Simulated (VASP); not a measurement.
# Hf2Pd2Se2Br2O3 (Cm) in VASP: notebook

Runs on Hf2Pd2Se2Br2O3. Level: PBE. Tasks: single point.

Program: VASP 6.6.1. These are calculated values, not measurements. Logs are shortened: lines on timing, memory, paths and dates and some standing lists are left out, and cuts for length are marked.

### 1 The cell of the first run

Symmetry: Cm, No. 8, monoclinic system. The conventional cell has a = 15.354 Å, b = 3.419 Å, c = 13.208 Å, α = 90.00°, β = 107.63°, γ = 90.00°. Within 2.6 Å of Hf (site symmetry m) lie 3 O at 1.97 to 2.13 Å. Within 2.5 Å of Hf (site symmetry m) lie 3 O at 1.87 to 2.09 Å. Pd (site symmetry m) has 2 O at 2.23 Å and 2 Se at 2.41 Å within 3.0 Å. Within 3.5 Å of Pd (site symmetry m) lie 4 Se at 2.42 to 2.60 Å and 3 Pd at 3.20 to 3.42 Å. Within 3.2 Å of Se (site symmetry m) lie 2 Pd at 2.42 Å and 1 Hf at 2.76 Å. Within 3.2 Å of Se (site symmetry m) lie 4 Pd at 2.41 to 2.60 Å and 1 O at 3.11 Å. Br (site symmetry m) has 3 Hf at 2.82 to 3.06 Å and 3 O at 3.21 to 3.22 Å and 4 Br at 3.42 to 3.79 Å and 2 Se at 3.49 Å within 3.8 Å. Br (site symmetry m) has 2 Hf at 2.73 Å and 3 O at 3.15 to 3.71 Å and 1 Pd at 3.40 Å and 4 Br at 3.42 to 3.79 Å within 3.8 Å.

### 2 Single point, PBE

INCAR

```
PREC     = Accurate       # precision mode
ENCUT    = 520            # plane-wave cutoff, eV
EDIFF    = 1E-6           # SCF threshold, eV
ISMEAR   = -1             # smearing method
SIGMA    = 0.05           # smearing width, eV
LREAL    = False          # projectors in reciprocal space
LASPH    = True           # aspherical terms in the spheres
NELM     = 100            # most SCF steps
ALGO     = Normal         # electronic algorithm
ISIF     = 2              # what is computed and relaxed
LWAVE    = False          # write WAVECAR
LCHARG   = False          # write CHGCAR
GGA      = PE             # functional
NBANDS   = 53             # bands
```

KPOINTS

```
Automatic mesh
0
Gamma
  5 5 2
```

POSCAR

```
Hf2Pd2Se2Br2O3
1.0
    7.6772200000     -1.7097100000      0.0000000000
    7.6772200000      1.7097100000      0.0000000000
   -3.9994100000      0.0000000000     12.5875400000
Hf Pd Se Br O
2 2 2 2 3
Direct
    0.0548600000      0.0548600000      0.9385600000
    0.3937200000      0.3937200000      0.7169100000
    0.8208000000      0.8208000000      0.4903600000
    0.6771400000      0.6771400000      0.2569300000
    0.0776800000      0.0776800000      0.1543500000
    0.2100900000      0.2100900000      0.4120000000
    0.4135500000      0.4135500000      0.9548000000
    0.7539600000      0.7539600000      0.7134900000
    0.4029900000      0.4029900000      0.5787300000
    0.6144600000      0.6144600000      0.9269800000
    0.9690600000      0.9690600000      0.7783100000
```

Potentials or basis: VASP PAW PBE potentials, release 64 (Hf_pv, Pd, Se, Br, O).

On the command line:

```
$ cat potpaw_PBE.64/Hf_pv/POTCAR potpaw_PBE.64/Pd/POTCAR potpaw_PBE.64/Se/POTCAR potpaw_PBE.64/Br/POTCAR potpaw_PBE.64/O/POTCAR > POTCAR
$ mpirun -np 1 vasp_std > vasp.out
```

OUTCAR:

```text
PREC = Accurate
   ENCUT = 520
   EDIFF = 1E-6
   ISMEAR = -1
   LREAL = False
   LASPH = True
   NELM = 100
   ISIF = 2
   GGA = PE

 ion  position               nearest neighbor table
   1  0.055  0.055  0.939-  10 1.97  10 1.97  11 2.13   5 2.76   7 2.82   7 2.82   2 3.64   2 3.64

   2  0.394  0.394  0.717-   9 1.87  11 2.09  11 2.09   8 2.73   8 2.73   7 3.06   3 3.33   3 3.33
                             1 3.64   1 3.64
   3  0.821  0.821  0.490-   9 2.23   9 2.23   6 2.41   6 2.41   4 3.20   2 3.33   2 3.33
   4  0.677  0.677  0.257-   5 2.42   5 2.42   6 2.60   6 2.60   3 3.20
   5  0.078  0.078  0.154-   4 2.42   4 2.42   1 2.76
   6  0.210  0.210  0.412-   3 2.41   3 2.41   4 2.60   4 2.60
   7  0.414  0.414  0.955-   1 2.82   1 2.82   2 3.06
   8  0.754  0.754  0.713-   2 2.73   2 2.73
   9  0.403  0.403  0.579-   2 1.87   3 2.23   3 2.23
  10  0.614  0.614  0.927-   1 1.97   1 1.97
  11  0.969  0.969  0.778-   2 2.09   2 2.09   1 2.13

  LATTYP: Found a base centered monoclinic cell.
 ALAT       =    15.3544400000
 B/A-ratio  =     0.2226991020
 C/A-ratio  =     0.8601829982
 COS(beta)  =    -0.3028106128

  Lattice vectors:

 A1 = (   7.6772200000,  -1.7097100000,   0.0000000000)
 A2 = (   7.6772200000,   1.7097100000,   0.0000000000)
 A3 = (  -3.9994100000,   0.0000000000,  12.5875400000)

Analysis of symmetry for initial positions (statically):
=====================================================================
 Subroutine PRICEL returns:
 Original cell was already a primitive cell.

 Routine SETGRP: Setting up the symmetry group for a
 base centered monoclinic supercell.

 Subroutine GETGRP returns: Found  2 space group operations
 (whereof  2 operations were pure point group operations)
 out of a pool of  4 trial point group operations.

The static configuration has the point symmetry C_1h.

Analysis of symmetry for dynamics (positions and initial velocities):
=====================================================================
 Subroutine PRICEL returns:
 Original cell was already a primitive cell.

 Routine SETGRP: Setting up the symmetry group for a
 base centered monoclinic supercell.

 Subroutine GETGRP returns: Found  2 space group operations
 (whereof  2 operations were pure point group operations)
 out of a pool of  4 trial point group operations.

The dynamic configuration has the point symmetry C_1h.

 Subroutine INISYM returns: Found  2 space group operations
 (whereof  2 operations are pure point group operations),
 and found     1 'primitive' translations

----------------------------------------------------------------------------------------

                                     Primitive cell

  volume of cell :     330.4436

  direct lattice vectors                    reciprocal lattice vectors
     7.677220000 -1.709710000  0.000000000     0.065127742 -0.292447257  0.020692887
     7.677220000  1.709710000  0.000000000     0.065127742  0.292447257  0.020692887
    -3.999410000  0.000000000 12.587540000     0.000000000  0.000000000  0.079443640

  length of vectors
     7.865291807  7.865291807 13.207628235     0.300325185  0.300325185  0.079443640

  position of ions in fractional coordinates (direct lattice)
     0.054860000  0.054860000  0.938560000
     0.393720000  0.393720000  0.716910000
     0.820800000  0.820800000  0.490360000
     0.677140000  0.677140000  0.256930000
     0.077680000  0.077680000  0.154350000
     0.210090000  0.210090000  0.412000000
     0.413550000  0.413550000  0.954800000
     0.753960000  0.753960000  0.713490000
     0.402990000  0.402990000  0.578730000
     0.614460000  0.614460000  0.926980000
     0.969060000  0.969060000  0.778310000

  ion indices of the primitive-cell ions
   primitive index   ion index
                 1           1
                 2           2
                 3           3
                 4           4
                 5           5
                 6           6
                 7           7
                 8           8
                 9           9
                10          10
                11          11

----------------------------------------------------------------------------------------

 KPOINTS: Automatic mesh

Automatic generation of k-mesh.
 Grid dimensions read from file:
 generate k-points for:    5    5    2

 Generating k-lattice:

  Cartesian coordinates                     Fractional coordinates (reciprocal lattice)
     0.013025548 -0.058489451  0.004138577     0.200000000  0.000000000 -0.000000000
     0.013025548  0.058489451  0.004138577     0.000000000  0.200000000 -0.000000000
     0.000000000  0.000000000  0.039721820     0.000000000  0.000000000  0.500000000

  Length of vectors
     0.060065037  0.060065037  0.039721820

  Shift w.r.t. Gamma in fractional coordinates (k-lattice)
     0.000000000  0.000000000  0.000000000

 Subroutine IBZKPT returns following result:
 ===========================================

 Found     18 irreducible k-points:

 Following reciprocal coordinates:
            Coordinates               Weight
  0.000000  0.000000  0.000000      1.000000
  0.200000  0.000000  0.000000      4.000000
  0.400000  0.000000  0.000000      4.000000
  0.200000  0.200000  0.000000      2.000000
  0.400000  0.200000  0.000000      4.000000
 -0.400000  0.200000 -0.000000      4.000000
[... 10 lines left out ...]
  0.400000  0.400000  0.500000      2.000000
 -0.400000  0.400000  0.500000      2.000000
   k-points           NKPTS =     18   k-points in BZ     NKDIM =     18   number of bands    NBANDS=     53
   number of dos      NEDOS =    301   number of ions     NIONS =     11
   total plane-waves  NPLWV = 352800
   dimension x,y,z NGX =    60 NGY =   60 NGZ =   98
   dimension x,y,z NGXF=   120 NGYF=  120 NGZF=  196
   ions per type =               2   2   2   2   3
   NGX,Y,Z   is equivalent  to a cutoff of  12.68, 12.68, 12.34 a.u.
   NGXF,Y,Z  is equivalent  to a cutoff of  25.36, 25.36, 24.67 a.u.
 SYSTEM =  unknown system
   PREC   = accura    normal or accurate (medium, high low for compatibility)
   ISTART =      0    job   : 0-new  1-cont  2-samecut
   ICHARG =      2    charge: 1-file 2-atom 10-const
   ISPIN  =      1    spin polarized calculation?
   LNONCOLLINEAR =      F non collinear calculations
   LSORBIT =      F    spin-orbit coupling
   LASPH  =      T    aspherical Exc in radial PAW
   ENCUT  =  520.0 eV  38.22 Ry    6.18 a.u.  14.62 14.62 24.56*2*pi/ulx,y,z
   NELM   =    100;   NELMIN=  2; NELMDL= -5     # of ELM steps
   EDIFF  = 0.1E-05   stopping-criterion for ELM
   LREAL  =      F    real-space projection
   EDIFFG = 0.1E-04   stopping-criterion for IOM
   NSW    =      0    number of steps for IOM
   IBRION =     -1    ionic relax: 0-MD 1-quasi-New 2-CG
   NFREE  =      0    steps in history (QN), initial steepest desc. (CG)
   ISIF   =      2    stress and relaxation
   ISYM   =      2    0-nonsym 1-usesym 2-fastsym
   POTIM  = 0.5000    time-step for ionic-motion
   TEBEG  =    0.0;   TEEND  =   0.0 temperature during run
   PSTRESS=    0.0 pullay stress
   NELECT =      84.0000    total number of electrons
   NUPDOWN=      -1.0000    fix difference up-down
   EMIN   =  10.00;   EMAX   =-10.00  energy-range for DOS
   EFERMI =   0.00;   METHOD = LEGACY
   ISMEAR =    -1;   SIGMA  =   0.05  broadening in eV -4-tet -1-fermi 0-gaus
   EFERMI_NEDOS =   21; number of points for ismear=-14 and -15
   IALGO  =     38    algorithm
   IMIX   =      4    mixing-type and parameters
     AMIX     =   0.40;   BMIX     =  1.00
     AMIX_MAG =   1.60;   BMIX_MAG =  1.00
  volume/ion in A,a.u.               =      30.04       202.72
  Fermi-wavevector in a.u.,A,eV,Ry     =   1.037056  1.959751 14.632861  1.075485
  Thomas-Fermi vector in A             =   2.171476
   LORBIT       =      0    0 simple, 1 ext, 2 COOP (PROOUT), +10 PAW based schemes
   GGA     = PE    functional components
   LHFCALC =     F    Hartree Fock is set to
   AEXX    =    0.0000 exact exchange contribution
   IVDW    =     0    specifies the selected vdW correction
   LEPSILON=     F    determine dielectric tensor
   LRPA    =     F    only Hartree local field effects (RPA)
 non-spin polarized calculation
  energy-cutoff  :      520.00
  volume of cell :      330.44
 maximum number of plane-waves:      8951
   NGX = 29   NGY = 29   NGZ = 49

 number of electron      83.9999998 magnetization

 Free energy of the ion-electron system (eV)
  ---------------------------------------------------
  ext. energy  EPLUGINS =         0.00000000
  ---------------------------------------------------
  free energy    TOTEN  =       -72.79618416 eV

  energy without entropy =      -72.79542136  energy(sigma->0) =      -72.79580276

 E-fermi :   0.8164     XC(G=0):  -7.3504

 val. band max:        0.4910190117   @ k =   0.2000   0.0000   0.5000
 cond. band min:       1.1202115227   @ k =  -0.4000   0.4000   0.0000
 fundamental gap:      0.6291925110
 Fermi energy:         0.8163527213

 k-point     1 :       0.0000    0.0000    0.0000
  band No.  band energies     occupation
      1     -31.1640      2.00000
      2     -31.0875      2.00000
      3     -31.0178      2.00000
      4     -30.9573      2.00000
      5     -30.8775      2.00000
      6     -30.8463      2.00000
[... 45 lines left out ...]
     52       4.5329      0.00000
     53       5.1023      0.00000

 k-point     2 :       0.2000    0.0000    0.0000
  band No.  band energies     occupation
      1     -31.1499      2.00000
      2     -31.0950      2.00000
      3     -31.0142      2.00000
      4     -30.9873      2.00000
      5     -30.9720      2.00000
      6     -30.9427      2.00000
[... 45 lines left out ...]
     52       4.7675      0.00000
     53       5.4651      0.00000

 k-point     3 :       0.4000    0.0000    0.0000
  band No.  band energies     occupation
      1     -31.2569      2.00000
      2     -31.2101      2.00000
      3     -31.0512      2.00000
      4     -31.0308      2.00000
      5     -30.9822      2.00000
      6     -30.9518      2.00000
[... 45 lines left out ...]
     52       4.9732      0.00000
     53       5.1161      0.00000
[... 729 lines left out ...]
 k-point    17 :       0.4000    0.4000    0.5000
  band No.  band energies     occupation
      1     -31.1640      2.00000
      2     -31.0875      2.00000
      3     -31.0178      2.00000
      4     -30.9573      2.00000
      5     -30.8775      2.00000
      6     -30.8463      2.00000
[... 45 lines left out ...]
     52       4.5792      0.00000
     53       5.2457      0.00000

 k-point    18 :      -0.4000    0.4000    0.5000
  band No.  band energies     occupation
      1     -31.1499      2.00000
      2     -31.0950      2.00000
      3     -31.0142      2.00000
      4     -30.9873      2.00000
      5     -30.9720      2.00000
      6     -30.9427      2.00000
[... 45 lines left out ...]
     52       4.9195      0.00000
     53       5.2670      0.00000

------------------------ aborting loop because EDIFF is reached ----------------------------------------

  FORCE on cell =-STRESS in cart. coord.  units (eV):
  Direction    XX          YY          ZZ          XY          YZ          ZX
  --------------------------------------------------------------------------------------
  -------------------------------------------------------------------------------------
  Total       -0.7113180     -0.6987611     -0.7300063      0.0000000      0.0000000     -0.2026380
  in kB       -3.4488719     -3.3879892     -3.5394833      0.0000000      0.0000000     -0.9825038
  external PRESSURE =      -3.4587815 kB  Pullay stress =       0.0000000 kB

 VOLUME and BASIS-vectors are now :
 -----------------------------------------------------------------------------
  energy-cutoff  :      520.00
  volume of cell :      330.44
      direct lattice vectors                 reciprocal lattice vectors
     7.677220000 -1.709710000  0.000000000     0.065127742 -0.292447257  0.020692887
     7.677220000  1.709710000  0.000000000     0.065127742  0.292447257  0.020692887
    -3.999410000  0.000000000 12.587540000     0.000000000  0.000000000  0.079443640

 POSITION                                       TOTAL-FORCE (eV/Angst)
 -----------------------------------------------------------------------------------
     -2.91134      0.00000     11.81416         0.058218      0.000000     -0.109863
      3.17813      0.00000      9.02413         0.105236      0.000000     -0.053402
     10.64177      0.00000      6.17243         0.018092      0.000000      0.043715
      9.36954      0.00000      3.23412        -0.069444      0.000000     -0.170173
      0.57542      0.00000      1.94289         0.019537      0.000000      0.018892
      1.57806      0.00000      5.18607         0.003061      0.000000      0.061134
      2.53119      0.00000     12.01858         0.075917      0.000000      0.012304
      8.72309      0.00000      8.98108         0.058678      0.000000      0.011866
      3.87311      0.00000      7.28479        -0.052665      0.000000      0.122220
      5.72732      0.00000     11.66840        -0.147236      0.000000      0.020882
     11.76659      0.00000      9.79701        -0.069395      0.000000      0.042425
 -----------------------------------------------------------------------------------
    total drift:                                0.000009      0.000000     -0.000383

  FREE ENERGIE OF THE ION-ELECTRON SYSTEM (eV)
  ---------------------------------------------------
  free  energy   TOTEN  =       -72.7961841611 eV

  energy  without entropy=      -72.7954213572  energy(sigma->0) =      -72.79580276
```

Wall time 13 min (1 thread of Intel Xeon Platinum 8259CL at 2.50GHz (Skylake/Cascade Lake), shared host); peak memory 0.95 GiB.

Results:

```yaml
Free_energy: -72.7962 eV
Pressure: -0.3 GPa
Largest_force: 0.184 eV/Å
Band_gap_on_the_k_mesh: 0.63 eV
```

Forces in eV/Å, atoms in the order of the input:
```
Hf   0.058  0.000 -0.110
Hf   0.105  0.000 -0.053
Pd   0.018  0.000  0.044
Pd  -0.069  0.000 -0.170
Se   0.020  0.000  0.019
Se   0.003  0.000  0.061
Br   0.076  0.000  0.012
Br   0.059  0.000  0.012
O   -0.053  0.000  0.122
O   -0.147  0.000  0.021
O   -0.069  0.000  0.042
```

Caveat: spin-orbit coupling is left out, which moves the levels of the heavy elements. A k mesh can miss the band edges.

### 3 Single point, PBE

INCAR

```
SYSTEM = Hf2Pd2Se2Br2O3
ALGO = Normal
EDIFF = 1E-6
ENCUT = 520
GGA = PE
ISIF = 2
ISMEAR = -1
LASPH = .TRUE.
LCHARG = .FALSE.
LREAL = .FALSE.
LWAVE = .FALSE.
NBANDS = 53
NELM = 60
PREC = Accurate
SIGMA = 0.05
```

KPOINTS

```
k-points
0
G
  5 5 2
  0 0 0
```

POSCAR is that of step 2.

Potentials or basis: VASP PAW PBE potentials, release 64 (Hf_pv, Pd, Se, Br, O).

On the command line:

```
$ cat potpaw_PBE.64/Hf_pv/POTCAR potpaw_PBE.64/Pd/POTCAR potpaw_PBE.64/Se/POTCAR potpaw_PBE.64/Br/POTCAR potpaw_PBE.64/O/POTCAR > POTCAR
$ mpirun -np 1 vasp_std > vasp.out
```

Wall time 15 min (1 thread of Intel Xeon Platinum 8259CL at 2.50GHz (Skylake/Cascade Lake), shared host); peak memory 0.94 GiB.

Results (log left out):

- Free energy: -72.7962 eV
- Pressure: -0.3 GPa
- Largest force: 0.184 eV/Å
- Band gap on the k mesh: 0.63 eV

Forces on the atoms (eV/Å):
```
Hf   0.058  0.000 -0.110
Hf   0.105  0.000 -0.053
Pd   0.018  0.000  0.044
Pd  -0.069  0.000 -0.170
Se   0.020  0.000  0.019
Se   0.003  0.000  0.061
Br   0.076  0.000  0.012
Br   0.059  0.000  0.012
O   -0.053  0.000  0.122
O   -0.147  0.000  0.021
O   -0.069  0.000  0.042
```

Stress tensor (GPa, compression positive):
```
-0.34  0.00 -0.10
 0.00 -0.34  0.00
-0.10  0.00 -0.35
```

Levels at points of the mesh, in eV from the valence-band top:
| k point | band 40 | band 41 | band 42 | band 43 | band 44 | band 45 |
| --- | --- | --- | --- | --- | --- | --- |
| (0.00, 0.00, 0.00) | -0.65 | -0.33 | -0.11 | 1.21 | 2.05 | 2.56 |
| (0.00, 0.00, 0.50) | -0.65 | -0.31 | -0.21 | 1.23 | 2.04 | 2.49 |

Caveat: spin-orbit coupling is left out, which moves the levels of the heavy elements. A k mesh can miss the band edges.
